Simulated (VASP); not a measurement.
A convergence study with VASP on Mg2Si (antifluorite): a few settings are varied, all else stays as given below, so the limit is that of these other settings. The cell's lengths are 1 % over those of the tabulated start and one atom is moved, so it is off equilibrium.

```
Mg2Si
1.0
    0.00000     3.20675     3.20675
    3.20675     0.00000     3.20675
    3.20675     3.20675     0.00000
Mg Si
2 1
Direct
  0.25000   0.25000   0.25000
  0.75000   0.75000   0.75000
  0.99055   0.00945   0.00945
```

These are PBE GGA, VASP's PBE PAW potentials (set 64) (plane waves; VASP 6.6.1) values and carry that method's errors. The last row used: 550 eV cut-off, 5×5×5 Γ-centred mesh, Gaussian smearing of 0.050 eV, potentials Mg Si.

| setting | E (eV/atom) | pressure (GPa) | electronic steps |
|---|---|---|---|
| ALGO = Normal, EDIFF = 1E-2 | -2.9483 | -1.22 | 8 |
| ALGO = Normal, EDIFF = 1E-3 | -2.9484 | -1.25 | 9 |
| ALGO = Normal, EDIFF = 1E-4 | -2.9484 | -1.25 | 9 |
| ALGO = Normal, EDIFF = 1E-5 | -2.9484 | -1.30 | 11 |
| ALGO = Normal, EDIFF = 1E-6 | -2.9484 | -1.29 | 13 |
| ALGO = Normal, EDIFF = 1E-7 | -2.9484 | -1.29 | 14 |
| ALGO = Normal, EDIFF = 1E-8 | -2.9484 | -1.29 | 15 |
| ALGO = Normal, EDIFF = 1E-9 | -2.9484 | -1.29 | 17 |
| ALGO = Fast, EDIFF = 1E-2 | -2.9492 | -0.61 | 8 |
| ALGO = Fast, EDIFF = 1E-3 | -2.9485 | -1.56 | 10 |
| ALGO = Fast, EDIFF = 1E-4 | -2.9484 | -1.27 | 12 |
| ALGO = Fast, EDIFF = 1E-5 | -2.9484 | -1.27 | 13 |
| ALGO = Fast, EDIFF = 1E-6 | -2.9484 | -1.28 | 14 |
| ALGO = Fast, EDIFF = 1E-7 | -2.9484 | -1.29 | 16 |
| ALGO = Fast, EDIFF = 1E-8 | -2.9484 | -1.29 | 19 |
| ALGO = Fast, EDIFF = 1E-9 | -2.9484 | -1.29 | 20 |
| ALGO = All, EDIFF = 1E-2 | -2.9481 | -1.30 | 9 |
| ALGO = All, EDIFF = 1E-3 | -2.9484 | -1.29 | 10 |
| ALGO = All, EDIFF = 1E-4 | -2.9484 | -1.29 | 11 |
| ALGO = All, EDIFF = 1E-5 | -2.9484 | -1.29 | 12 |
| ALGO = All, EDIFF = 1E-6 | -2.9484 | -1.29 | 13 |
| ALGO = All, EDIFF = 1E-7 | -2.9484 | -1.29 | 14 |
| ALGO = All, EDIFF = 1E-8 | -2.9484 | -1.29 | 15 |
| ALGO = All, EDIFF = 1E-9 | -2.9484 | -1.29 | 16 |

Left out are rungs that failed or repeat a setting and relaxations that didn't move; long series are thinned to 24 rows.

The compound is Mg2Si in the antifluorite structure. The cell was not relaxed at this level, it is distorted from the ideal structure.
